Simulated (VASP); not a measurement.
OSZICAR of a VASP run on HfGe₂ (relaxed from the C49 structure, space group Cmcm):

**OSZICAR**
```
       N       E                     dE             d eps       ncg     rms          rms(c)
DAV:   1     0.719702704444E+03    0.71970E+03   -0.31758E+04 17184   0.377E+03
DAV:   2     0.816552855138E+02   -0.63805E+03   -0.62315E+03 13950   0.837E+02
DAV:   3    -0.394407708694E+02   -0.12110E+03   -0.11830E+03 15334   0.217E+02
DAV:   4    -0.469124363645E+02   -0.74717E+01   -0.73718E+01 17199   0.583E+01
DAV:   5    -0.470769662559E+02   -0.16453E+00   -0.16429E+00 16903   0.922E+00    0.625E+01
DAV:   6    -0.458486500449E+02    0.12283E+01   -0.32157E+00 19870   0.651E+00    0.386E+01
DAV:   7    -0.457093046262E+02    0.13935E+00   -0.12506E+00 17191   0.769E+00    0.339E+00
DAV:   8    -0.456728366124E+02    0.36468E-01   -0.21424E-01 18294   0.455E+00    0.149E+00
DAV:   9    -0.456727906833E+02    0.45929E-04   -0.39303E-02 17436   0.175E+00    0.530E-01
DAV:  10    -0.456725083560E+02    0.28233E-03   -0.76307E-03 18669   0.103E+00    0.359E-01
DAV:  11    -0.456723545668E+02    0.15379E-03   -0.89499E-04 19451   0.417E-01    0.766E-02
DAV:  12    -0.456723652763E+02   -0.10709E-04   -0.12085E-04 17114   0.106E-01    0.167E-02
DAV:  13    -0.456723677116E+02   -0.24354E-05   -0.70142E-06 17021   0.210E-02    0.383E-03
DAV:  14    -0.456723695353E+02   -0.18237E-05   -0.98652E-07 17007   0.108E-02    0.141E-03
DAV:  15    -0.456723694343E+02    0.10096E-06   -0.64005E-08  9350   0.482E-03    0.451E-04
DAV:  16    -0.456723693856E+02    0.48731E-07   -0.25222E-08  9295   0.268E-03
   1 F= -.45672369E+02 E0= -.45672369E+02  d E =0.000000E+00
```

### Question
Which electronic solver shows in the log?

### Answer
It is blocked Davidson (ALGO = Normal, or the opening steps of other solvers). The INCAR had ALGO = Normal.

### Question
Can the final energy be trusted as converged?

### Answer
The calculation finished and met its thresholds. It stopped with EDIFF = 1E-7, NELM = 100 (LDA (Ceperley-Alder, Perdew-Zunger), plane waves, VASP's LDA PAW potentials (set 64)).

The structure was generated: HfGe2 was put into the C49 type (Cmcm), which need not be its known phase. It was relaxed first, which changed the volume by -6 %.
